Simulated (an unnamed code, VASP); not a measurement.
# SnS2 in two plane-wave programs, part 2 of 3

One calculation is typed for both programs; each brings its own data sets. How far apart do they land? The cell is taken from a series of runs on this material, whose earlier steps may have relaxed, scaled, displaced or heated it; both programs get it as it stands.

VASP 6.6.1 and the unnamed code.

So far: The starting structure; VASP: zone-centre phonons, PBE, pair 1.

## Step 3: unnamed code: zone-centre phonons, PBE, pair 1

Level of this step: the unnamed code beside VASP: Kohn-Sham DFT, plane waves, PBE (unnamed code).

The unnamed code runs on its PAW soft_1 files.

The same cell, functional and mesh now go to the unnamed code, which takes its cutoff from its data sets.

The input, input.yaml:

```yaml
crystal:
  lattice:
    - [3.6146835412, 0.0, 0.0]
    - [-1.8073417706, 3.2243200064, 0.0]
    - [0.0, 0.0, 30.0]
  atoms:
    - { symbol: Sn, position: [0.3335919137, 0.6671838274, 0.3333333333] }
    - { symbol: S, position: [0.6665373765, 0.333074753, 0.3870531441] }
    - { symbol: S, position: [0.6665373765, 0.333074753, 0.2796135225] }
  periodic: [true, true, false]
kpoints:
  mp_grid: { grid: [9, 9, 1] }
hamiltonian:
  xc: pbe
  pseudopotentials: { kind: paw, paw: { folder: soft_1 } }
scf:
  occupations: { method: fixed }
output:
  eigenvalues: true
phonons:
  method: dfpt
```

Launch:

```sh
> dft run input.yaml --threads 4 --pin off --max-ram 16384MiB --backend cpu --events-out ev --progress --plain --runs-dir out
```

Numbers of over 12 decimals in the logs are rounded to 6 here.

Output:

```text
zone centre: on kpoints.mp_grid the ground state, and the responses unless they are solved on pairs of k-points, stand on 25 of the mesh's 81 k-points, reduced under 2 symmetry operations, with k and −k counted as one. Each operation leaves every solved displacement unchanged or reverses it
Engine: dft, aarch64-unknown-linux-gnu
Pseudopotentials: kind: paw
Pseudopotential: Sn, paw, valence charge 14, recommended cutoff 420 eV (normal), soft_1/Sn.paw
Pseudopotential: S, paw, valence charge 6, recommended cutoff 420 eV (normal), soft_1/S.paw
Functional definition: PBE
  parameter kappa = 0.804
  parameter beta = 0.066725
  exchange = pbe_x(kappa = kappa, mu = beta*pi^2/3)
  correlation = pbe_c(beta = beta)
Crystal: 3 atoms, lattice volume = 349.647 Å³
Basis set: ecut = 420 eV, 6821 PW (Γ), exchange–correlation on 50×50×432 points (8 copies of the dense FFT grid, shifted against one another)
Bands: 17, of which v1, the nominal top of the filled ones, is band 13 counted from 1 (12 counted from 0)
Symmetry: 4 space group operations
k-points: 25 of 81 (irreducible under 2 space group operations, time reversal used)
Non-local potential: Sn, projectors of the file, l = 0: 2, l = 1: 2, l = 2: 2, l = 3: 1
Non-local potential: S, projectors of the file, l = 0: 2, l = 1: 2, l = 2: 1
PAW form: soft (Blöchl's): semilocal exchange-correlation on the pseudo side does not see the compensation charge
PAW one-centre angular grid: Sn, 590 points (default); XC on 64 Gauss nodes
PAW one-centre angular grid: S, 110 points (default); XC on 64 Gauss nodes
Initial density: superposition of atomic densities (neutral atoms: chi_scale 0, normalization atom)
Initial wavefunctions: pseudopotential atomic-orbital guess
Functional: x = pbe(κ = 0.804, μ = 0.219515), c = pbe(β = 0.066725)
SCF iter   1: F=—  HF=-7829.330661 eV  |F-HF|=—  |Δ(HF+E_count)|=         —  Δρ=1.83e-2  dr2=2.32e0  ethr=3.10e-3  ⟨swp⟩=7.9  Hψ=2622  notcnv=0  defer=49
preconditioner: auto → none  [insulator: Δε(μ)=1.255 eV  Ē_g=14.989 eV  n_scr=16 (ndim 8)  ℏωp=10.1 eV  f_vac=0.759  ε∞_Penn≈1.5]
SCF iter   2: F=—  HF=-7828.878625 eV  |F-HF|=—  |Δ(HF+E_count)|=   4.52e-1  Δρ=1.00e-2  dr2=8.69e-1  ethr=3.10e-3  ⟨swp⟩=5.0  Hψ=1526  notcnv=0  defer=48
SCF iter   3: F=—  HF=-7828.678450 eV  |F-HF|=—  |Δ(HF+E_count)|=   2.00e-1  Δρ=4.66e-3  dr2=7.25e-2  ethr=3.10e-3  ⟨swp⟩=3.8  Hψ=900  notcnv=0  defer=50
SCF iter   4: F=—  HF=-7828.673782 eV  |F-HF|=—  |Δ(HF+E_count)|=   4.67e-3  Δρ=1.73e-3  dr2=7.04e-3  ethr=2.79e-4  ⟨swp⟩=3.8  Hψ=967  notcnv=0  defer=50
SCF iter   5: F=—  HF=-7828.673721 eV  |F-HF|=—  |Δ(HF+E_count)|=   6.10e-5  Δρ=3.17e-4  dr2=2.63e-4  ethr=2.71e-5  ⟨swp⟩=4.2  Hψ=916  notcnv=0  defer=50
SCF iter   6: F=—  HF=-7828.673764 eV  |F-HF|=—  |Δ(HF+E_count)|=   4.31e-5  Δρ=5.74e-5  dr2=7.10e-6  ethr=1.01e-6  ⟨swp⟩=2.7  Hψ=863  notcnv=0  defer=50
SCF iter   7: F=—  HF=-7828.673768 eV  |F-HF|=—  |Δ(HF+E_count)|=   3.49e-6  Δρ=1.35e-5  dr2=5.46e-7  ethr=2.73e-8  ⟨swp⟩=3.6  Hψ=994  notcnv=0  defer=50
SCF iter   8: F=—  HF=-7828.673814 eV  |F-HF|=—  |Δ(HF+E_count)|=   4.60e-5  Δρ=2.21e-6  dr2=4.47e-8  ethr=2.10e-9  ⟨swp⟩=3.4  Hψ=955  notcnv=0  defer=50
SCF iter   9: F=—  HF=-7828.673814 eV  |F-HF|=—  |Δ(HF+E_count)|=   1.42e-8  Δρ=4.74e-7  dr2=1.72e-9  ethr=1.72e-10  ⟨swp⟩=3.5  Hψ=917  notcnv=0  defer=50
SCF iter  10: F=-7828.673814 eV  HF=-7828.673814 eV  |F-HF|=5.00e-11  |Δ(HF+E_count)|=  4.60e-10  Δρ=1.01e-7  dr2=5.68e-11  ethr=1.00e-12  ⟨swp⟩=19.9  Hψ=5882  notcnv=0
SCF 1 converged in 10 iterations: F = -7828.673814 eV  dr2 = 5.68e-11
  greatest PAW one-centre occupation: 0.993 electrons in one spin orbital (limit 2), on the Sn atom at site 0 (counted from 0), in its partial waves of l = 2
DFPT response loops at Γ: preconditioner auto → none (the input reference at scf.mixing.eps_inf says where Resta's filter doesn't serve); β = 0.50; Broyden in place of MSR1
SCF converged after 10 iterations
Free energy (F): -7828.673814 eV
Harris-Foulkes:  -7828.673814 eV  (|F-HF|=5.00e-11)
Internal energy: -7828.673814 eV  (E = F + TS)
E sigma→0 (E₀):  -7828.673814 eV
Fermi energy:    -6.464023 eV
--- Per-component energies (eV) ---
  E_band       = -461.834400
  E_kinetic    = 376.047824
  E_local      = -33369.274050  (includes V_loc(G=0)·N_el)
  E_nonlocal   = 214.039918
  E_hartree    = 16452.605663
  E_xc         = -300.827499
  E_vxc        = -242.003410  (∫ρ·V_xc dr)
  E_paw        = -5588.566515  (= ΣΔE_a)
  E_vpaw       = -345.855565  (= ΣTr[D̂ρ^β])
  E_aug_tail   = 0.000294  (compensation charges beyond the density's cutoff)
  E_ewald      = 14387.300551
  E_smearing   = -0.000000  (= −TS)
  E_closure    = -0.000000  (closes the sum)
  Σ components = -7828.673814   (vs F -7828.673814, Δ=0.00e0)
--- Band table (eV; the first three rows and the last of 25) ---
  k-point 0: bands = [... 9 lower, -7.3983, -7.2437, -6.6014, -6.4640, -5.5731, -2.1098, -1.7518, -1.4487]
  k-point 1: bands = [... 9 lower, -7.7726, -7.4345, -7.0866, -6.5316, -4.9598, -2.1972, -1.5578, -1.2202]
  k-point 2: bands = [... 9 lower, -8.5281, -7.8549, -7.2436, -6.6936, -4.6881, -2.7814, -0.9056, -0.8247]
  k-point 24: bands = [... 9 lower, -9.6554, -9.5903, -7.7195, -6.7768, -4.8396, -2.8844, -1.2527, -0.4796]
--- Phonons (Γ-DFPT): 6 representative perturbations + reference, on 25 of 81 k-points (Σ response iterations 25) ---
  k mesh reduced under 2 symmetry operations, with k and −k counted as one. Each operation leaves every solved displacement unchanged or reverses it
  ASR residual: 1.851e-4 → 0.000e0 eV/Å²; symmetrization residual: 8.995e-6 eV/Å²
  ASR residual per site (eV/Å²): 1.85e-4 4.92e-5 4.92e-5
  Γ frequencies (cm⁻¹): -136.50 -122.31 0.00 0.00 0.00 170.86 181.11 323.11 346.46
  non-analytic LO–TO correction: not included (Born effective charges unavailable; polar crystals: no LO–TO splitting at Γ)
```

It took 36 s on 4 threads of Arm Neoverse V1, shared host; peak memory 1 GiB.

Reading the cycles: dr2 is the Hartree energy of the density residual (eV), the measure of convergence; HF is the Harris–Foulkes estimate of the energy, which meets the free energy F at convergence.

## Step 4: Comparison

Known differences besides the potentials themselves: fixed occupations in the unnamed code, narrow Gaussian smearing in VASP; the unnamed code cuts the interaction across the vacuum, VASP repeats the sheet without a dipole correction; the cutoff is 420 eV in the unnamed code and 500 eV in VASP. Total energies have different zeros and are not compared.

The two programs side by side:

```csv
quantity,unnamed code,VASP,difference
"optical mode 1 (imaginary, printed as negative) (cm⁻¹)",-136.5,-138.8,+2.3
"optical mode 2 (imaginary, printed as negative) (cm⁻¹)",-122.3,-124.3,+2.0
optical mode 3 (cm⁻¹),170.9,169.8,+0.65 %
optical mode 4 (cm⁻¹),181.1,180.0,+0.63 %
optical mode 5 (cm⁻¹),323.1,323.0,+0.02 %
optical mode 6 (cm⁻¹),346.5,346.1,+0.11 %
```

Modes are paired by rising frequency, not by their patterns, so a pair may set unlike modes beside each other; they are those without the splitting of longitudinal modes. Where the cell holds vacuum, a pressure given here is an average over it and none of the material.

## Step 5: unnamed code: zone-centre phonons, PBE, pair 2

Second derivatives magnify differences that forces hide, and they need a tight electronic threshold.

The cell is taken from a series of runs on this material, whose earlier steps may have relaxed, scaled, displaced or heated it; both programs get it as it stands.

input.yaml, the sections that differ from step 3:

```yaml
crystal:
  lattice:
    - [3.686977212, 0.0, 0.0]
    - [-1.843488606, 3.1930159288, 0.0]
    - [0.0, 0.0, 30.0]
  atoms:
    - { symbol: Sn, position: [0.3333333333, 0.6666666667, 0.3333333333] }
    - { symbol: S, position: [0.6666666667, 0.3333333333, 0.3870012596] }
    - { symbol: S, position: [0.6666666667, 0.3333333333, 0.2796654071] }
  periodic: [true, true, false]
# kpoints, hamiltonian, scf, output, phonons: as in step 3
```

Output:

```text
[...]
Crystal: 3 atoms, lattice volume = 353.177 Å³
Basis set: ecut = 420 eV, 6905 PW (Γ), exchange–correlation on 50×50×432 points (8 copies of the dense FFT grid, shifted against one another)
Bands: 17, of which v1, the nominal top of the filled ones, is band 13 counted from 1 (12 counted from 0)
Symmetry: 12 space group operations
k-points: 25 of 81 (irreducible under 2 space group operations, time reversal used)
[...]
k-point 2: bands = [... 9 lower, -8.4785, -8.0182, -7.2129, -6.8202, -4.8301, -2.7921, -1.0434, -1.0378]
  k-point 24: bands = [... 9 lower, -9.6101, -9.5977, -7.7427, -6.7801, -4.8219, -2.8647, -1.1253, -0.4137]
[...]
ASR residual: 1.067e-4 → 0.000e0 eV/Å²; symmetrization residual: 7.003e-6 eV/Å²
  ASR residual per site (eV/Å²): 1.07e-4 5.57e-5 5.57e-5
  Γ frequencies (cm⁻¹): -132.54 -132.54 0.00 0.00 0.00 173.40 173.40 319.26 345.24
[...]
[key lines of the parts left out:]
SCF converged after 10 iterations
Free energy (F): -7828.670937 eV
Fermi energy:    -6.557478 eV
```

Wall time 30 s (4 threads of Arm Neoverse V1, shared host); peak memory 1 GiB.

## Step 6: VASP: zone-centre phonons, PBE, pair 2

The same cell, functional and mesh now go to VASP, with its own data sets.

The input, INCAR:

```
SYSTEM = SnS2
PREC = Accurate
ENCUT = 500
EDIFF = 1E-08
NELM = 120
ISMEAR = 0
SIGMA = 0.01
LREAL = .FALSE.
ALGO = Normal
GGA = PE
NBANDS = 19
LORBIT = 11
LWAVE = .FALSE.
LCHARG = .FALSE.
ISIF = 2
IBRION = 8
LASPH = .TRUE.
GGA_COMPAT = .FALSE.
EFERMI = MIDGAP
NELMDL = -8
KPAR = 2
```

The input, POSCAR:

```
SnS2
1.0
    3.6869772120      0.0000000000      0.0000000000
   -1.8434886060      3.1930159288      0.0000000000
    0.0000000000      0.0000000000     30.0000000000
Sn S
1 2
Direct
    0.3333333333      0.6666666667      0.3333333333
    0.6666666666      0.3333333334      0.3870012595
    0.6666666666      0.3333333334      0.2796654070
```

The input, KPOINTS:

```
Automatic mesh
0
Gamma
9 9 1
0 0 0
```

PAW data sets: Sn_d and S (PBE family, release 64).

Launch:

```sh
> mpirun -np 2 vasp_std
```

Output:

```text
[... set-up lines as in an earlier step ...]
 entering main loop
       N       E                     dE             d eps       ncg     rms          rms(c)
DAV:   1     0.177172492379E+03    0.17717E+03   -0.10404E+04   552   0.100E+03
DAV:   2     0.855789753063E+01   -0.16861E+03   -0.16513E+03   658   0.219E+02
DAV:   3    -0.123356264841E+02   -0.20894E+02   -0.20815E+02   561   0.898E+01
DAV:   4    -0.129659911582E+02   -0.63036E+00   -0.62946E+00   687   0.189E+01
[...]
DAV:  26    -0.123253328571E+02   -0.23826E-07    0.13124E-10   454   0.645E-05    0.681E-05
DAV:  27    -0.123253328824E+02   -0.25349E-07   -0.15042E-11   450   0.655E-05    0.225E-05
DAV:  28    -0.123253328851E+02   -0.26835E-08    0.28819E-10   409   0.348E-05
   1 F= -.12325333E+02 E0= -.12325333E+02  d E =0.000000E+00
 Linear response reoptimize wavefunctions to high precision
DAV:   1    -0.123253328916E+02   -0.65011E-08    0.26128E-10   443   0.301E-05
DAV:   2    -0.123253328918E+02   -0.19463E-09    0.29800E-10   376   0.125E-05
[...]
RMM:  11    -0.101347892541E+00   -0.12169E-06    0.33573E-07  3411   0.320E-05    0.153E-05
RMM:  12    -0.101347871420E+00    0.21121E-07    0.12742E-07  3274   0.156E-05    0.348E-06
RMM:  13    -0.101347876609E+00   -0.51889E-08   -0.18726E-08  3338   0.517E-06    0.831E-07
 first order change of Fermi-energy  -0.23158E-04
 force on displaced ion       2 direction 1 :  -0.070  -0.000  -0.000
 Linear response progress:
  Degree of freedom:   4/  4
       N       E                     dE             d eps       ncg     rms          rms(c)
RMM:   1    -0.142543119594E+00   -0.14254E+00    0.46545E-03  1021   0.186E+00
RMM:   2    -0.139733483691E+00    0.28096E-02   -0.47998E-03   870   0.377E-01    0.173E-01
RMM:   3    -0.139503798563E+00    0.22969E-03   -0.49908E-04   908   0.124E-01    0.788E-02
RMM:   4    -0.139463343604E+00    0.40455E-04   -0.14068E-04   912   0.619E-02    0.434E-02
[...]
RMM:  17    -0.139492794861E+00   -0.13860E-07   -0.16055E-07   900   0.270E-05    0.276E-06
RMM:  18    -0.139492808681E+00   -0.13820E-07    0.66505E-08   892   0.223E-05    0.235E-06
RMM:  19    -0.139492809824E+00   -0.11437E-08    0.35512E-08   903   0.105E-05    0.105E-06
 first order change of Fermi-energy  -0.46869E+00
 force on displaced ion       2 direction 3 :   0.000  -0.000 -10.915
 Linear response finished
```

OUTCAR, selected parts (step 6):

```text
  Total       -1.5224745     -1.5224745     -0.0535937      0.0000000      0.0000000      0.0000000
  in kB       -6.9066560     -6.9066560     -0.2431263      0.0000000      0.0000000      0.0000000
  external PRESSURE =      -4.6854794 kB  Pullay stress =       0.0000000 kB

 POSITION                                       TOTAL-FORCE (eV/Angst)
 -----------------------------------------------------------------------------------
     -0.00000      2.12868     10.00000        -0.000000      0.000000      0.000000
      1.84349      1.06434     11.61004         0.000000     -0.000000     -0.008592
      1.84349      1.06434      8.38996        -0.000000     -0.000000      0.008592
 -----------------------------------------------------------------------------------
    total drift:                                0.000000     -0.000000      0.000012

[... 2 further parts left out ...]
```

## Step 7: Comparison

The two programs side by side:

```csv
quantity,unnamed code,VASP,difference
"optical mode 1 to 2 (imaginary, printed as negative) (cm⁻¹)",-132.5,-134.5,+2.0
optical mode 3 to 4 (cm⁻¹),173.4,172.4,+0.59 %
optical mode 5 (cm⁻¹),319.3,319.3,-0.02 %
optical mode 6 (cm⁻¹),345.2,344.8,+0.12 %
```

Modes are paired by rising frequency, not by their patterns, so a pair may set unlike modes beside each other; they are those without the splitting of longitudinal modes. Where the cell holds vacuum, a pressure given here is an average over it and none of the material.

(Continued in part 3 of 3.)

[Lines on the potential files, build, host, timing and source positions are cut from VASP's logs without a mark.]

[Logs are printed without paths, hosts, clocks, repeated set-up lines and the standing remarks that a program may print on its own settings, such as how far it seeks lower states.]

[Hosts, paths, dates, database ids (printed as entryN), source tags and the programs' standing remarks are cut or masked in the printed files.]

[VASP runs that did not converge can be left out without a line of their own.]
